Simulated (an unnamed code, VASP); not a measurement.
# Cross-check of Ga16P15N between VASP and the unnamed code, part 2 of 2

Wanted: the spread between two codes on one cell, functional and k mesh. The cell is generated by rule, not measured, and may not be a known phase. The cell is taken from a series of runs on this material, whose earlier steps may have relaxed, scaled, displaced or heated it; both programs get it as it stands.

VASP 6.6.1 and the unnamed code.

So far. Step 2 (VASP: single point, LDA, pair 1): The run ends at a pressure of 0.11 GPa, with forces up to 0.025 eV/Å.

### 5. The unnamed code: single point, LDA, pair 2

Level of this step: the unnamed code beside VASP: Kohn-Sham DFT, plane waves, LDA (unnamed code).

With cell and atoms fixed, the geometry can't cause a difference; cores, projectors, grids and the points listed under the comparison can.

The cell is taken from a series of runs on this material, whose earlier steps may have relaxed, scaled, displaced or heated it; both programs get it as it stands.

Input file input.yaml:

```yaml
crystal:
  lattice:
    - [-5.2660428084, 5.2678444574, -5.2660428084]
    - [5.2660428084, 5.2678444574, 5.2660428084]
    - [5.2747302501, -5.2678444574, -5.2747302501]
  atoms:
    - { symbol: Ga, position: [0.0015270172, 8.75985e-05, -0.0023266188] }
    - { symbol: Ga, position: [0.2865796294, 0.4951309609, 0.25] }
    - { symbol: Ga, position: [0.5024142173, 0.0038536359, 0.5023266188] }
    - { symbol: Ga, position: [0.7475169447, 0.4975169447, 0.7540250013] }
    - { symbol: Ga, position: [0.7543596104, 0.2535919636, 0.0339345205] }
    - { symbol: Ga, position: [0.000542313, 0.750542313, 0.25] }
    - { symbol: Ga, position: [0.2538536359, 0.2524142173, 0.5023266188] }
    - { symbol: Ga, position: [0.4940945477, 0.7440945477, 0.75] }
    - { symbol: Ga, position: [0.5035919636, 0.5043596104, 0.0339345205] }
    - { symbol: Ga, position: [0.7451309609, 0.0365796294, 0.25] }
    - { symbol: Ga, position: [-0.0295749101, 0.4696574431, 0.4660654795] }
    - { symbol: Ga, position: [0.2434919433, -0.0065080567, 0.7459749987] }
    - { symbol: Ga, position: [0.2500875985, 0.7515270172, -0.0023266188] }
    - { symbol: Ga, position: [0.5286297591, 0.2786297591, 0.25] }
    - { symbol: Ga, position: [0.7196574431, 0.7204250899, 0.4660654795] }
    - { symbol: Ga, position: [-0.0059054523, 0.2440945477, 0.75] }
    - { symbol: P, position: [0.0057900185, 0.2563778816, 0.0108222568] }
    - { symbol: P, position: [0.2550077667, 0.7435736099, 0.25] }
    - { symbol: P, position: [0.5042370809, 0.2542370809, 0.4915179115] }
    - { symbol: P, position: [0.7444590371, 0.745213428, 0.7398313719] }
    - { symbol: P, position: [0.745779037, 0.495779037, 0.0087084109] }
    - { symbol: P, position: [-0.0064263901, 0.0050077667, 0.25] }
    - { symbol: P, position: [0.2449677617, 0.4955556249, 0.4891777432] }
    - { symbol: P, position: [0.505382056, 0.0046276651, 0.7601686281] }
    - { symbol: P, position: [0.5063778816, 0.7557900185, 0.0108222568] }
    - { symbol: "N", position: [0.745410079, 0.2578319362, 0.25] }
    - { symbol: P, position: [-0.0129293739, 0.7370706261, 0.4912915891] }
    - { symbol: P, position: [0.2546276651, 0.255382056, 0.7601686281] }
    - { symbol: P, position: [0.2627191693, 0.0127191693, 0.0084820885] }
    - { symbol: "N", position: [0.5078319362, 0.495410079, 0.25] }
    - { symbol: P, position: [0.7455556249, -0.0050322383, 0.4891777432] }
    - { symbol: P, position: [-0.004786572, 0.4944590371, 0.7398313719] }
kpoints:
  mp_grid: { grid: [4, 4, 4] }
  band_path:
    path:
      - [[0.0, 0.0, 0.0], [0.5, 0.0, 0.0]]
      - [[0.0, 0.5, 0.0], [0.0, 0.0, 0.0], [0.0, 0.0, 0.5]]
      - [[0.5, 0.5, 0.5], [0.0, 0.0, 0.0]]
    npoints: 10
hamiltonian:
  xc: lda
scf:
  occupations: { method: fermi_dirac, width: 0.02 }
  n_extra_bands: 14
output:
  eigenvalues: true
  write_density: true
  write_potential: true
  elf: true
  volumetric_format: npy
```

Command:

```console
dft run input.yaml --threads 3 --pin off --max-ram 92160MiB --backend cuda --devices 1 --max-vram 13GiB --events-out ev --progress --plain --runs-dir out
```

Numbers of over 12 decimals in the logs are rounded to 6 here.

The log of the run:

```text
[...]
GPUs: using 1 of 1 available (devices: 1).
[...]
GPU FFT provider: cuFFT
GPU libraries: cuBLAS 13.8.2, cuFFT 12.4.0, cuSOLVER 12.3.4
Crystal: 32 atoms, lattice volume = 585.299 Å³
Basis set: ecut = 420 eV, 11449 PW (Γ)
Bands: 158, of which v1, the nominal top of the filled ones, is band 144 counted from 1 (143 counted from 0)
Symmetry: 4 space group operations
[...]
--- Band table (eV; the first three rows and the last of 18) ---
  k-point 0: bands = [... 140 lower, 6.7186, 7.6228, 7.7074, 7.7288, 8.4594, 9.0247, 9.0288, 9.4396, ... 10 higher]
  k-point 1: bands = [... 140 lower, 6.6764, 6.9919, 7.3343, 7.7113, 8.9971, 9.3686, 9.3920, 9.7737, ... 10 higher]
  k-point 2: bands = [... 140 lower, 6.4367, 6.4597, 7.0998, 7.6977, 9.2006, 9.9901, 10.0341, 10.1024, ... 10 higher]
  k-point 17: bands = [... 140 lower, 6.6494, 6.6558, 6.7761, 6.7970, 8.8985, 8.9426, 9.6587, 9.7336, ... 10 higher]
[key lines of the parts left out:]
SCF converged after 8 iterations
Free energy (F): -70234.830904 eV
Fermi energy:    8.103584 eV
```

It took 17 s on 1 × NVIDIA H100 80GB HBM3 (shared by up to 6 runs) with 3 threads of AMD EPYC 7R13 (Zen 3), shared host; peak memory 1.6 GiB.

### 6. VASP: single point, LDA, pair 2

The same cell, functional (in two slightly different forms), mesh and smearing now go to VASP, with its own data sets.

Input file INCAR:

```
SYSTEM = Ga8P7N
PREC = Accurate
ENCUT = 520
EDIFF = 1E-06
NELM = 120
ISMEAR = -1
SIGMA = 0.02
LREAL = Auto
ALGO = Normal
GGA = PW92
NBANDS = 168
LORBIT = 11
LWAVE = .FALSE.
LCHARG = .FALSE.
ISIF = 2
LASPH = .TRUE.
GGA_COMPAT = .FALSE.
EFERMI = MIDGAP
KPAR = 4
```

Input file POSCAR:

```
Ga8P7N
1.0
   -5.2660428084      5.2678444574     -5.2660428084
    5.2660428084      5.2678444574      5.2660428084
    5.2747302501     -5.2678444574     -5.2747302501
Ga P N
16 14 2
Direct
    0.0015270172      0.0000875985      0.9976733812
    0.2865796294      0.4951309609      0.2500000000
    0.5024142173      0.0038536360      0.5023266188
    0.7475169447      0.4975169447      0.7540250013
    0.7543596104      0.2535919636      0.0339345205
    0.0005423130      0.7505423130      0.2500000000
    0.2538536360      0.2524142173      0.5023266188
    0.4940945477      0.7440945477      0.7500000000
    0.5035919636      0.5043596104      0.0339345205
    0.7451309609      0.0365796294      0.2500000000
    0.9704250899      0.4696574431      0.4660654795
    0.2434919434      0.9934919434      0.7459749987
    0.2500875985      0.7515270172      0.9976733812
    0.5286297591      0.2786297591      0.2500000000
    0.7196574431      0.7204250899      0.4660654795
    0.9940945477      0.2440945477      0.7500000000
    0.0057900185      0.2563778817      0.0108222568
    0.2550077667      0.7435736099      0.2500000000
    0.5042370809      0.2542370808      0.4915179115
    0.7444590371      0.7452134280      0.7398313719
    0.7457790370      0.4957790370      0.0087084109
    0.9935736099      0.0050077667      0.2500000000
    0.2449677617      0.4955556249      0.4891777432
    0.5053820560      0.0046276652      0.7601686281
    0.5063778816      0.7557900185      0.0108222568
    0.9870706261      0.7370706261      0.4912915891
    0.2546276652      0.2553820561      0.7601686281
    0.2627191694      0.0127191694      0.0084820885
    0.7455556248      0.9949677617      0.4891777432
    0.9952134280      0.4944590371      0.7398313719
    0.7454100790      0.2578319362      0.2500000000
    0.5078319362      0.4954100790      0.2500000000
```

Input file KPOINTS:

```
Automatic mesh
0
Gamma
4 4 4
0 0 0
```

The projector-augmented-wave data sets are Ga_d, P and N (LDA family, release 64).

Command:

```console
mpirun -np 4 vasp_std
```

The log of the run:

```text
[banner, memory and clock lines left out]
running    4 mpi-ranks, on    1 nodes
[...]
[... a notice as in an earlier step ...]

 LDA part: xc-table for (Slater(with rela. corr.)+PW92), standard interpolation
 POSCAR, INCAR and KPOINTS ok, starting setup
[...]
entering main loop
       N       E                     dE             d eps       ncg     rms          rms(c)
DAV:   1     0.395437449586E+04    0.39544E+04   -0.11504E+05  6488   0.266E+03
DAV:   2     0.849846409520E+03   -0.31045E+04   -0.29889E+04  6048   0.795E+02
DAV:   3    -0.594939686975E+02   -0.90934E+03   -0.85099E+03  7312   0.265E+02
DAV:   4    -0.170214344054E+03   -0.11072E+03   -0.10784E+03  7096   0.888E+01
[...]
DAV:  18    -0.172140706679E+03   -0.26649E-05   -0.50344E-06  6288   0.169E-02    0.168E-02
DAV:  19    -0.172140700657E+03    0.60219E-05   -0.10019E-05  7104   0.186E-02    0.524E-03
DAV:  20    -0.172140700906E+03   -0.24964E-06   -0.62834E-06  5200   0.127E-02
   1 F= -.17214070E+03 E0= -.17214070E+03  d E =-.372596E-09
```

From OUTCAR (step 6):

```text
  Total        0.4369854      0.4214456      0.4369854     -0.0000000      0.0000000     -0.0180332
  in kB        1.1961893      1.1536512      1.1961893     -0.0000000      0.0000000     -0.0493636
  external PRESSURE =       1.1820099 kB  Pullay stress =       0.0000000 kB

 POSITION                                       TOTAL-FORCE (eV/Angst)
 -----------------------------------------------------------------------------------
      5.25488     -5.24708     -5.27004        -0.004789     -0.003375     -0.001347
      2.41692      2.80097     -0.22044         0.013636     -0.014572      0.013636
      0.02420      0.02076     -5.27508         0.004789     -0.003375      0.001347
      2.66077      2.58656     -5.29379         0.003800     -0.002901     -0.003800
     -2.45807      5.13097     -2.81606        -0.015290      0.017148      0.017255
      5.26821      2.63964      2.63085        -0.000000      0.003193      0.000000
      2.64206      0.02076     -2.65722        -0.001347     -0.003375     -0.004789
      5.27256      2.57170     -2.63954        -0.000000     -0.002387      0.000000
      0.18304      5.13097     -0.17495        -0.017255      0.017148      0.015290
     -2.41258      2.80097     -5.04994        -0.013636     -0.014572     -0.013636
     -0.17869      5.13097     -5.09543         0.017255      0.017148     -0.015290
      7.88435      2.58656      0.01472        -0.003800     -0.002901      0.003800
      7.90306      0.02076     -2.62186         0.001347     -0.003375      0.004789
      0.00217      2.93556     -2.63519        -0.000000     -0.010681      0.000000
[...]
-----------------------------------------------------------------------------------
    total drift:                               -0.000000      0.001257     -0.000000

  FREE ENERGIE OF THE ION-ELECTRON SYSTEM (eV)
  ---------------------------------------------------
  free  energy   TOTEN  =      -172.1407009064 eV

  energy  without entropy=     -172.1407009060  energy(sigma->0) =     -172.14070091

[... 3 further parts left out ...]
[key lines of the parts left out:]
E-fermi :   5.5191
```

The run ends at a pressure of 0.12 GPa, with forces up to 0.029 eV/Å.

### 7. Differences

Both answers:

```
              quantity  unnamed  VASP  difference
gap on the k mesh (eV)   0.731  0.740      -0.009
```

A gap on the mesh is an upper bound, since the band edges may lie between its points.

### 8. Results

```json
{"difference in gap on the k mesh (single point, LDA, pair 1)": "-0.0088 eV", "difference in gap on the k mesh (single point, LDA, pair 2)": "-0.0092 eV"}
```

In words: The difference in gap on the k mesh is -0.0092 eV (single point, LDA, pair 2), within the 0.08 eV picked in this series as the mark of a large difference. Such differences can come from data sets, numerical settings and the points named under the comparisons, not from the functional's error against experiment.

[Lines on the potential files, build, host, timing and source positions are cut from VASP's logs without a mark.]

[Logs are printed without paths, hosts, clocks, repeated set-up lines and the standing remarks that a program may print on its own settings, such as how far it seeks lower states.]

[Hosts, paths, dates, database ids (printed as entryN), source tags and the programs' standing remarks are cut or masked in the printed files.]

[VASP runs that did not converge can be left out without a line of their own.]
